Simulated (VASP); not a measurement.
Method: PBEsol GGA, VASP's PBE PAW potentials (set 64) (plane waves; VASP). For the first row: Numerical set-up: 400 eV cut-off, 8×8×8 Γ-centred mesh, tetrahedra with Blöchl corrections, potentials Cd Zr_sv.

| system | energy (eV/atom) |
|---|---|
| ZrCd3 (space group P4/mmm) | -3.3147 |
| Cd (hcp) | -1.1996 |
| Zr (hcp) | -9.0803 |

The references are the elements' solids at the same level; no temperature or zero-point terms are added. ZrCd3 was held in its tetragonal symmetry. At this level that cell is elastically unstable (C11 < C12), so its energy is that of a symmetry-held structure, not of a minimum.

Question: What is the formation energy per atom of ZrCd3?

Answer: The references average (3×(-1.1996) + 1×(-9.0803))/4 = -3.1698 eV, so the formation energy is -3.3147 − (-3.1698) = -0.145 eV/atom.
